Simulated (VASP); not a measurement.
```xyz
2
Lattice="0.0000 3.1456 3.1456 3.1456 0.0000 3.1456 3.1456 3.1456 0.0000" Properties=species:S:1:pos:R:3 pbc="T T T"
Hg     0.0000     0.0000     0.0000
Se     1.5728     1.5728     1.5728
```

The numbers are results of PBE GGA with D3 dispersion (zero damping), VASP's PBE PAW potentials (set 64) (plane waves; VASP), not measurements. Settings: 520 eV cut-off, 10×10×10 Γ-centred mesh, first-order Methfessel-Paxton smearing of 0.10 eV, potentials Hg Se.

Question: Give the stress tensor in GPa (positive for a compressed cell).

Answer: 
```
-2.42   0.00   0.00
 0.00  -2.42   0.00
 0.00   0.00  -2.42
```
The pressure is its mean diagonal, -2.42 GPa.

The compound is HgSe in the zinc blende structure. This cell is one point of a volume scan, at 1.06 of the reference volume.
